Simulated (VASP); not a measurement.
Method: PBEsol GGA, VASP's PBE PAW potentials (set 64) (plane waves; VASP).

VASP ran on this input.

### INCAR
```
! general
SYSTEM =FeGe
PREC   =Accurate
ENCUT  =500   ! plane-wave cut-off (eV)
LREAL  =F
LASPH  =T

! electronic loop
EDIFF  =1E-6   ! SCF stop (eV)
NELM   =100
ALGO   =Normal   ! blocked Davidson
LMAXMIX=4

! smearing
ISMEAR =1   ! Methfessel-Paxton
SIGMA  =0.1   ! width (eV)

! functional
GGA    =PS   ! PBEsol

! spin
ISPIN  =2   ! spin-polarised
MAGMOM =4*1.1 4*-0.1

! ions
IBRION =2
NSW    =40   ! most ionic steps
ISIF   =3
EDIFFG =-0.02
PSTRESS=100   ! kbar

! output
LWAVE  =F
LCHARG =F
LORBIT =10
```

KPOINTS:
```
Automatic
0
Gamma
 7 7 7
0 0 0
```

File POSCAR:
```
FeGe
1
    4.5263082180    -0.0000000000     0.0000000000
    0.0000000000     4.5263082180    -0.0000000000
   -0.0000000000     0.0000000000     4.5263082180
Fe Ge
4 4
Direct
  0.8614844229   0.6385155771   0.3614844229
  0.3614844229   0.8614844229   0.6385155771
  0.1385155771   0.1385155771   0.1385155771
  0.6385155771   0.3614844229   0.8614844229
  0.1574742169   0.3425257831   0.6574742169
  0.6574742169   0.1574742169   0.3425257831
  0.8425257831   0.8425257831   0.8425257831
  0.3425257831   0.6574742169   0.1574742169
```

POTCAR, in this order: Fe Ge_d (PBE.64 set). Program: vasp_std.

Problem. What does the run give for the energy per atom (σ→0), cell moment, volume per atom?

Solution. 
```json
{
  "energy per atom (σ→0)": "-685.4 kJ/mol of atoms",
  "cell_moment": "0.00 μB",
  "volume_per_atom": "11.49 Å³/atom"
}
```

File OSZICAR:
```
...
       N       E                     dE             d eps       ncg     rms          rms(c)
DAV:   1    -0.568232143699E+02   -0.26805E-02   -0.19022E-02  5888   0.880E-01    0.942E-02
DAV:   2    -0.568231636685E+02    0.50701E-04   -0.10932E-03  7096   0.356E-01    0.517E-02
DAV:   3    -0.568231254922E+02    0.38176E-04   -0.29591E-04  6540   0.184E-01    0.406E-02
DAV:   4    -0.568231004357E+02    0.25056E-04   -0.69874E-05  6600   0.800E-02    0.888E-03
DAV:   5    -0.568230988247E+02    0.16110E-05   -0.53981E-06  4836   0.248E-02    0.401E-03
DAV:   6    -0.568230984527E+02    0.37204E-06   -0.44457E-07  2886   0.575E-03
   8 F= -.51085828E+02 E0= -.51088927E+02  d E =-.393160E-03  mag=     0.0000
```

The compound is FeGe in the B20 structure. This run relaxes it under an external pressure of 10 GPa. F and E0 in OSZICAR include the pressure–volume term; the energy per atom above leaves it out. The run started with parallel moments of 1.1 μB on Fe and lost them, so all values are for the non-magnetic state. B20 FeGe is magnetic at ambient pressure, and this run doesn't test whether a magnetic state lies lower at 10 GPa. Symmetry was kept, so distortions that lower it aren't found.
